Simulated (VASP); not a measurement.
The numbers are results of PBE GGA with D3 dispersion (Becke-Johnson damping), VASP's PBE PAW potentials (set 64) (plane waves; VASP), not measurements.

The input files of a VASP run:

POSCAR:
```
C on Au
4.920
  1.0000000000   0.0000000000   0.0000000000
 -0.5000000000   0.8660254065   0.0000000000
  0.0000000000   0.0000000000   5.0745461382
Au C
12 8
Cartesian
  0.0000000000   0.0000000000   1.4342854303
  0.3333281084   0.0000084725   1.9535038798
  0.1673621576   0.2874699326   2.4555752989
  0.0000000000   0.0000000000   2.9692837027
 -0.0000005000   0.5773505597   1.4347854558
  0.3333432832   0.5773505597   1.9535038798
  0.6673626576   0.0012049142   2.4555752989
 -0.0000005000   0.5773505597   2.9552676423
  0.5000005000   0.2886748468   1.4342854303
  0.8333286084   0.2886663743   1.9535038798
  0.6652751849   0.5773505597   2.4555752989
  0.5000005000   0.2886748468   2.9692837027
  0.5000005000   0.2886748468   3.6095024238
  0.2500582463   0.4330618315   3.6114166771
  0.2500587463   0.7216384218   3.6114166771
  0.4999283306   0.0000258787   3.6114166771
 -0.0000711694   0.2886489682   3.6114166771
  0.7500134231   0.4329376964   3.6114166771
 -0.2499860768   0.7217625570   3.6114166771
  0.0000000000   0.0000000000   3.6095024238
```

### INCAR
```
# general
SYSTEM =C on Au
PREC   =Normal
ENCUT  =450
LREAL  =Auto
LASPH  =.TRUE.
SYMPREC=1E-4

# electronic loop
EDIFF  =1E-6
NELM   =100
NELMIN =4
ALGO   =Normal
LMAXMIX=6

# smearing
ISMEAR =1
SIGMA  =0.1

# functional
GGA    =PE
IVDW   =12

# output
LWAVE  =.FALSE.
LCHARG =.FALSE.
LORBIT =11
LVHAR  =.TRUE.

# other
LDIPOL =.TRUE.
IDIPOL =3
DIPOL  =0.5 0.5 0.5
```

KPOINTS:
```
Regular mesh
0
Gamma
6 6 1
0 0 0
```

POTCAR, in this order: Au C (PBE.64 set). Program: vasp_std. Read from the step before: WAVECAR.

Output of the run:

File OSZICAR:
```
       N       E                     dE             d eps       ncg     rms          rms(c)
DAV:   1    -0.110536802681E+03   -0.11054E+03   -0.36040E-03  1700   0.399E-01    0.161E-01
DAV:   2    -0.110581368056E+03   -0.44565E-01   -0.17129E-01  1770   0.269E+00    0.670E-01
DAV:   3    -0.110535169356E+03    0.46199E-01   -0.10953E-01  1868   0.218E+00    0.116E-01
DAV:   4    -0.110534860659E+03    0.30870E-03   -0.12838E-03  1506   0.140E-01    0.344E-02
DAV:   5    -0.110534867620E+03   -0.69610E-05   -0.11892E-04  1566   0.361E-02    0.181E-02
DAV:   6    -0.110534873227E+03   -0.56065E-05   -0.10446E-05  1462   0.114E-02    0.108E-02
DAV:   7    -0.110534871596E+03    0.16309E-05   -0.25624E-06  1062   0.109E-02    0.247E-03
DAV:   8    -0.110534872319E+03   -0.72322E-06   -0.21471E-06  1120   0.445E-03
   1 F= -.11807356E+03 E0= -.11807238E+03  d E =-.352298E-02
```

### OUTCAR
```
------------------------ aborting loop because EDIFF is reached ----------------------------------------
 Edisp (eV)   -7.53868
  FORCE on cell =-STRESS in cart. coord.  units (eV):
  Direction    XX          YY          ZZ          XY          YZ          ZX
  --------------------------------------------------------------------------------------
  Total      -2.59691    -2.59691    -1.53533     0.00000     0.00000     0.00000
  in kB      -7.94958    -7.94958    -4.69989     0.00000     0.00000     0.00000
  external pressure =       -6.87 kB  Pullay stress =        0.00 kB
  volume of cell :      523.39
      direct lattice vectors                 reciprocal lattice vectors
     4.920000000  0.000000000  0.000000000     0.203252033  0.117347615  0.000000000
    -2.460000000  4.260845000  0.000000000     0.000000000  0.234695231  0.000000000
     0.000000000  0.000000000 24.966767000     0.000000000  0.000000000  0.040053244
 POSITION                                       TOTAL-FORCE (eV/Angst)
 -----------------------------------------------------------------------------------
      0.00000      0.00000      7.05668        -0.000000     -0.000000      0.177554
      1.63997      0.00004      9.61124        -0.000223      0.000386     -0.049070
      0.82342      1.41435     12.08143        -0.013230      0.022916     -0.076396
      0.00000      0.00000     14.60888        -0.000000     -0.000000     -0.245724
     -0.00000      2.84056      7.05914        -0.000000     -0.000000      0.167026
      1.64005      2.84056      9.61124         0.000445     -0.000000     -0.049070
      3.28342      0.00593     12.08143        -0.013230     -0.022916     -0.076396
     -0.00000      2.84056     14.53992        -0.000000     -0.000000     -0.112769
      2.46000      1.42028      7.05668        -0.000000     -0.000000      0.177554
      4.09998      1.42024      9.61124        -0.000223     -0.000386     -0.049070
      3.27315      2.84056     12.08143         0.026461     -0.000000     -0.076396
      2.46000      1.42028     14.60888        -0.000000     -0.000000     -0.245724
      2.46000      1.42028     17.75875        -0.000000     -0.000000      0.066344
      1.23029      2.13066     17.76817        -0.080137      0.011618      0.054299
      1.23029      3.55046     17.76817        -0.080137     -0.011618      0.054299
      2.45965      0.00013     17.76817         0.030007     -0.075210      0.054299
     -0.00035      1.42015     17.76817         0.030007      0.075210      0.054299
      3.69007      2.13005     17.76817         0.050130      0.063592      0.054299
     -1.22993      3.55107     17.76817         0.050130     -0.063592      0.054299
      0.00000      0.00000     17.75875        -0.000000     -0.000000      0.066344
 -----------------------------------------------------------------------------------
    total drift:                               -0.001869      0.001075     -0.026492
  FREE ENERGIE OF THE ION-ELECTRON SYSTEM (eV)
  ---------------------------------------------------
  free  energy   TOTEN  =      -118.0735554659 eV

  energy  without entropy=     -118.0700324814  energy(sigma->0) =     -118.07238114

 total charge

# of ion       s       p       d       tot
------------------------------------------
    1        0.568   0.269   8.753   9.590
    2        0.534   0.326   8.770   9.631
    3        0.534   0.331   8.773   9.639
    4        0.573   0.280   8.759   9.612
    5        0.568   0.270   8.753   9.590
    6        0.534   0.326   8.770   9.631
    7        0.534   0.331   8.773   9.639
    8        0.574   0.287   8.757   9.618
    9        0.568   0.269   8.753   9.590
   10        0.534   0.326   8.770   9.631
   11        0.534   0.331   8.773   9.639
   12        0.573   0.280   8.759   9.612
   13        0.867   1.791   0.000   2.659
   14        0.867   1.792   0.000   2.659
   15        0.867   1.792   0.000   2.659
   16        0.867   1.792   0.000   2.659
   17        0.867   1.792   0.000   2.659
   18        0.867   1.792   0.000   2.659
   19        0.867   1.792   0.000   2.659
   20        0.867   1.791   0.000   2.659
--------------------------------------------------
tot         13.567  17.962 105.164 136.693
```
(Selected blocks of OUTCAR.)

This is a static run: its electronic loop converged, but the atoms were held fixed and forces of up to 0.25 eV/Å remain, so the geometry is not relaxed.  At this cut-off the stress carries a Pulay error, which pulls relaxed volumes low.

The cell is a graphene sheet on a four-layer gold slab, with the gold compressed in the plane to fit the graphene lattice.
